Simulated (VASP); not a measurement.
Data:

```
CELL_PARAMETERS angstrom
      0.00000     2.24131     2.24131
      2.24131     0.00000     2.24131
      2.24131     2.24131     0.00000
ATOMIC_POSITIONS crystal
  Nb 0.00000 0.00000 0.00000
  C  0.50000 0.50000 0.50000
```

Level of theory: PBE GGA, VASP's PBE PAW potentials (set 64) (plane waves; VASP 6.6.1). Numerical set-up: 600 eV cut-off, 18×18×18 Γ-centred mesh, first-order Methfessel-Paxton smearing of 0.10 eV, potentials Nb_sv C.

Each row applies one change to this cell, which was relaxed at other settings and keeps the small stress of the first row; at a fixed cut-off the stress holds a Pulay part, so it need not integrate to ΔE exactly. Stress is in GPa, positive when the cell is compressed.

```json
[
 {"change": "none", "ΔE (meV/atom)": "0.0", "σxx": "-0.09", "σyy": "-0.09", "σzz": "-0.09", "largest shear component, with its sign (GPa)": "0.00"},
 {"change": "isotropic strain of +0.5 %", "ΔE (meV/atom)": "2.2", "σxx": "-4.44", "σyy": "-4.44", "σzz": "-4.44", "largest shear component, with its sign (GPa)": "0.00"},
 {"change": "isotropic strain of -0.5 %", "ΔE (meV/atom)": "[?]", "σxx": "[?]", "σyy": "[?]", "σzz": "[?]", "largest shear component, with its sign (GPa)": "[?]"},
 {"change": "isotropic strain of +1.0 %", "ΔE (meV/atom)": "9.0", "σxx": "-8.50", "σyy": "-8.50", "σzz": "-8.50", "largest shear component, with its sign (GPa)": "0.00"},
 {"change": "isotropic strain of -1.0 %", "ΔE (meV/atom)": "10.0", "σxx": "9.56", "σyy": "9.56", "σzz": "9.56", "largest shear component, with its sign (GPa)": "0.00"},
 {"change": "isotropic strain of +1.5 %", "ΔE (meV/atom)": "20.1", "σxx": "-12.29", "σyy": "-12.29", "σzz": "-12.29", "largest shear component, with its sign (GPa)": "0.00"},
 {"change": "isotropic strain of -1.5 %", "ΔE (meV/atom)": "22.8", "σxx": "14.89", "σyy": "14.89", "σzz": "14.89", "largest shear component, with its sign (GPa)": "0.00"},
 {"change": "isotropic strain of +2.0 %", "ΔE (meV/atom)": "35.2", "σxx": "-15.81", "σyy": "-15.81", "σzz": "-15.81", "largest shear component, with its sign (GPa)": "0.00"},
 {"change": "isotropic strain of -2.0 %", "ΔE (meV/atom)": "41.0", "σxx": "20.60", "σyy": "20.60", "σzz": "20.60", "largest shear component, with its sign (GPa)": "0.00"},
 {"change": "isotropic strain of +2.5 %", "ΔE (meV/atom)": "54.3", "σxx": "-19.09", "σyy": "-19.09", "σzz": "-19.09", "largest shear component, with its sign (GPa)": "0.00"},
 {"change": "isotropic strain of -2.5 %", "ΔE (meV/atom)": "65.0", "σxx": "26.68", "σyy": "26.68", "σzz": "26.68", "largest shear component, with its sign (GPa)": "0.00"},
 {"change": "isotropic strain of +3.0 %", "ΔE (meV/atom)": "[?]", "σxx": "[?]", "σyy": "[?]", "σzz": "[?]", "largest shear component, with its sign (GPa)": "[?]"},
 {"change": "isotropic strain of -3.0 %", "ΔE (meV/atom)": "95.0", "σxx": "33.17", "σyy": "33.17", "σzz": "33.17", "largest shear component, with its sign (GPa)": "0.00"}
]
```

### Question
Some entries are withheld; supply them.

### Answer

- isotropic strain of +3.0 %, ΔE (meV/atom): 77.1
- isotropic strain of +3.0 %, σxx: -22.13
- isotropic strain of +3.0 %, σyy: -22.13
- isotropic strain of +3.0 %, σzz: -22.13
- isotropic strain of +3.0 %, largest shear component, with its sign (GPa): 0.00
- isotropic strain of -0.5 %, ΔE (meV/atom): 2.5
- isotropic strain of -0.5 %, σxx: 4.57
- isotropic strain of -0.5 %, σyy: 4.57
- isotropic strain of -0.5 %, σzz: 4.57
- isotropic strain of -0.5 %, largest shear component, with its sign (GPa): 0.00

Failed runs are left out, and for metals the shear rows, which the mesh's noise covers.

The compound is NbC in the rock salt structure. The electron count is odd and the run is not spin-polarised, which forces a metal.
